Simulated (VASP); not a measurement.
All values below come from LDA (Ceperley-Alder, Perdew-Zunger), VASP's LDA PAW potentials (set 64) (plane waves; VASP 6.6.1).

Input for VASP

File KPOINTS:
```
Regular mesh
0
G
  4 4 4
```

**POSCAR**
```
HfO2
1
    5.0493510000     0.0000000000     0.0000000000
    0.0000000000     5.1053140000     0.0000000000
   -0.8684560000     0.0000000000     5.1571680000
Hf O
4 8
Direct
  0.2761400000   0.4580600000   0.7079100000
  0.7238600000   0.5419400000   0.2920900000
  0.7238600000   0.9580600000   0.7920900000
  0.2761400000   0.0419400000   0.2079100000
  0.4480000000   0.7425300000   0.9785800000
  0.5520000000   0.2574700000   0.0214200000
  0.5520000000   0.2425300000   0.5214200000
  0.4480000000   0.7574700000   0.4785800000
  0.0683600000   0.3307600000   0.3462500000
  0.9316400000   0.6692400000   0.6537500000
  0.9316400000   0.8307600000   0.1537500000
  0.0683600000   0.1692400000   0.8462500000
```

**INCAR**
```
SYSTEM = HfO2
PREC = Accurate; ENCUT = 280; LREAL = .FALSE.
LASPH = .TRUE.
EDIFF = 1E-6; NELM = 100; ALGO = Normal
LMAXMIX = 6
ISMEAR = -1; SIGMA = 0.02
ISIF = 2
LWAVE = .FALSE.; LCHARG = .FALSE.
```

POTCAR, in this order: Hf_pv O (LDA.64 set). Program: vasp_std.

Output of the run:

### OUTCAR
```
 ion  position               nearest neighbor table
   1  0.276  0.458  0.708-  12 2.01  10 2.03   9 2.11   5 2.11   7 2.13   8 2.21   6 2.22   2 3.27
                             4 3.37   4 3.37   3 3.39   3 3.39   2 3.41   2 3.51   3 3.86   3 3.86
   2  0.724  0.542  0.292-  11 2.01   9 2.03  10 2.11   6 2.11   8 2.13   7 2.21   5 2.22   1 3.27
                             3 3.37   3 3.37   4 3.39   4 3.39   1 3.41   1 3.51   4 3.86   4 3.86
   3  0.724  0.958  0.792-  10 2.01  12 2.03  11 2.11   7 2.11   5 2.13   6 2.21   8 2.22   4 3.27
                             2 3.37   2 3.37   1 3.39   1 3.39   4 3.41   4 3.51   1 3.86   1 3.86
   4  0.276  0.042  0.208-   9 2.01  11 2.03  12 2.11   8 2.11   6 2.13   5 2.21   7 2.22   3 3.27
                             1 3.37   1 3.37   2 3.39   2 3.39   3 3.41   3 3.51   2 3.86   2 3.86
   5  0.448  0.743  0.979-   1 2.11   3 2.13   4 2.21   2 2.22
   6  0.552  0.257  0.021-   2 2.11   4 2.13   3 2.21   1 2.22
   7  0.552  0.243  0.521-   3 2.11   1 2.13   2 2.21   4 2.22
   8  0.448  0.757  0.479-   4 2.11   2 2.13   1 2.21   3 2.22
   9  0.068  0.331  0.346-   4 2.01   2 2.03   1 2.11
  10  0.932  0.669  0.654-   3 2.01   1 2.03   2 2.11
  11  0.932  0.831  0.154-   2 2.01   4 2.03   3 2.11
  12  0.068  0.169  0.846-   1 2.01   3 2.03   4 2.11
  LATTYP: Found a simple monoclinic cell.
 ALAT       =     5.0493510000
 B/A-ratio  =     1.0110832065
 C/A-ratio  =     1.0357330835
 COS(beta)  =    -0.1660597615
 Subroutine PRICEL returns:
 Original cell was already a primitive cell.
 Subroutine GETGRP returns: Found  4 space group operations
The static configuration has the point symmetry S_2 .
 The point group associated with its full space group is C_2h.
The dynamic configuration has the point symmetry S_2 .
 Subroutine INISYM returns: Found  4 space group operations
 Subroutine IBZKPT returns following result:
 Found     30 irreducible k-points:

 Following reciprocal coordinates:
            Coordinates               Weight
  0.000000  0.000000  0.000000      1.000000
  0.250000  0.000000 -0.000000      2.000000
  0.500000  0.000000 -0.000000      1.000000
  0.000000  0.250000  0.000000      2.000000
  0.250000  0.250000 -0.000000      4.000000
  0.500000  0.250000 -0.000000      2.000000
  0.000000  0.500000  0.000000      1.000000
  0.250000  0.500000 -0.000000      2.000000
  0.500000  0.500000 -0.000000      1.000000
  0.000000  0.000000  0.250000      2.000000
  0.250000  0.000000  0.250000      2.000000
  0.500000  0.000000  0.250000      2.000000
 -0.250000  0.000000  0.250000      2.000000
  0.000000  0.250000  0.250000      4.000000
  0.250000  0.250000  0.250000      4.000000
  0.500000  0.250000  0.250000      4.000000
 -0.250000  0.250000  0.250000      4.000000
  0.000000  0.500000  0.250000      2.000000
  0.250000  0.500000  0.250000      2.000000
  0.500000  0.500000  0.250000      2.000000
 -0.250000  0.500000  0.250000      2.000000
  0.000000  0.000000  0.500000      1.000000
  0.250000  0.000000  0.500000      2.000000
  0.500000  0.000000  0.500000      1.000000
  0.000000  0.250000  0.500000      2.000000
  0.250000  0.250000  0.500000      4.000000
  0.500000  0.250000  0.500000      2.000000
  0.000000  0.500000  0.500000      1.000000
  0.250000  0.500000  0.500000      2.000000
  0.500000  0.500000  0.500000      1.000000
   k-points           NKPTS =     30   k-points in BZ     NKDIM =     30   number of bands    NBANDS=     52
   number of dos      NEDOS =    301   number of ions     NIONS =     12
   total plane-waves  NPLWV =  23520
   dimension x,y,z NGX =    28 NGY =   28 NGZ =   30
   dimension x,y,z NGXF=    56 NGYF=   56 NGZF=   60
   ions per type =               4   8
   PREC   = accura    normal or accurate (medium, high low for compatibility)
   ISTART =      0    job   : 0-new  1-cont  2-samecut
   ICHARG =      2    charge: 1-file 2-atom 10-const
   ISPIN  =      1    spin polarized calculation?
   LNONCOLLINEAR =      F non collinear calculations
...
```

### OSZICAR
```
       N       E                     dE             d eps       ncg     rms          rms(c)
DAV:   1     0.424731568449E+03    0.42473E+03   -0.35896E+04  3144   0.106E+03
DAV:   2    -0.126806312932E+03   -0.55154E+03   -0.53834E+03  3940   0.333E+02
DAV:   3    -0.150953903269E+03   -0.24148E+02   -0.24089E+02  3752   0.705E+01
DAV:   4    -0.151235997958E+03   -0.28209E+00   -0.28164E+00  3776   0.819E+00
DAV:   5    -0.151241704370E+03   -0.57064E-02   -0.57014E-02  3704   0.102E+00    0.127E+02
DAV:   6    -0.135371618409E+03    0.15870E+02   -0.72556E+01  3452   0.342E+01    0.989E+01
DAV:   7    -0.134495855046E+03    0.87576E+00   -0.49473E+00  3816   0.110E+01    0.336E+01
DAV:   8    -0.134467087409E+03    0.28768E-01   -0.22521E-01  4184   0.218E+00    0.341E+00
DAV:   9    -0.134444602837E+03    0.22485E-01   -0.62503E-02  3536   0.130E+00    0.140E+00
DAV:  10    -0.134444647627E+03   -0.44789E-04   -0.80457E-03  3812   0.428E-01    0.359E-01
DAV:  11    -0.134444568671E+03    0.78956E-04   -0.40946E-04  3688   0.108E-01    0.186E-01
DAV:  12    -0.134444575485E+03   -0.68142E-05   -0.36892E-05  3876   0.284E-02    0.777E-02
DAV:  13    -0.134444572092E+03    0.33934E-05   -0.17250E-05  3848   0.224E-02    0.646E-03
DAV:  14    -0.134444572317E+03   -0.22523E-06   -0.39542E-06  2996   0.976E-03
   1 F= -.13444457E+03 E0= -.13444457E+03  d E =-.124286E-12
```

OUTCAR:
```
------------------------ aborting loop because EDIFF is reached ----------------------------------------
  FORCE on cell =-STRESS in cart. coord.  units (eV):
  Direction    XX          YY          ZZ          XY          YZ          ZX
  --------------------------------------------------------------------------------------
  Total      -50.5673869    -50.8754911    -51.5022666      0.0000000      0.0000000     -0.1183924
  in kB     -609.4131141   -613.1262334   -620.6798213      0.0000000      0.0000000     -1.4268071
  external PRESSURE =    -614.4063896 kB  Pullay stress =       0.0000000 kB
  volume of cell :      132.94
      direct lattice vectors                 reciprocal lattice vectors
     5.049351000  0.000000000  0.000000000     0.198045254  0.000000000  0.033350395
     0.000000000  5.105314000  0.000000000     0.000000000  0.195874338  0.000000000
    -0.868456000  0.000000000  5.157168000     0.000000000  0.000000000  0.193904872
 POSITION                                       TOTAL-FORCE (eV/Angst)
 -----------------------------------------------------------------------------------
      0.77954      2.33854      3.65081         0.275447      0.004099      0.030081
      3.40136      2.76677      1.50636        -0.275447     -0.004099     -0.030081
      2.96713      4.89120      4.08494        -0.275447      0.004099     -0.030081
      1.21377      0.21412      1.07223         0.275447     -0.004099      0.030081
      1.41226      3.79085      5.04670        -0.007091      0.097870      0.050481
      2.76864      1.31447      0.11047         0.007091     -0.097870     -0.050481
      2.33441      1.23819      2.68905         0.007091      0.097870     -0.050481
      1.84648      3.86712      2.46812        -0.007091     -0.097870      0.050481
      0.04447      1.68863      1.78567        -0.024097      0.020398     -0.006107
      4.13642      3.41668      3.37150         0.024097     -0.020398      0.006107
      4.57065      4.24129      0.79291         0.024097      0.020398      0.006107
     -0.38976      0.86402      4.36425        -0.024097     -0.020398     -0.006107
 -----------------------------------------------------------------------------------
    total drift:                                0.000000      0.000000     -0.000000
  FREE ENERGIE OF THE ION-ELECTRON SYSTEM (eV)
  ---------------------------------------------------
  free  energy   TOTEN  =      -134.4445723168 eV

  energy  without entropy=     -134.4445723168  energy(sigma->0) =     -134.44457232
```
(Selected blocks of OUTCAR.)

At this cut-off the stress carries a large Pulay error, which makes up most of the pressure printed here and pulls relaxed volumes low.

The structure comes from a computed database's entry for monoclinic HfO2 (P2_1/c), with the cell rescaled. It was not relaxed at this level. The run is one of a series of settings (ENCUT = 280, KPOINTS 4×4×4 Γ-centred mesh against the base run), some of them coarse on purpose.
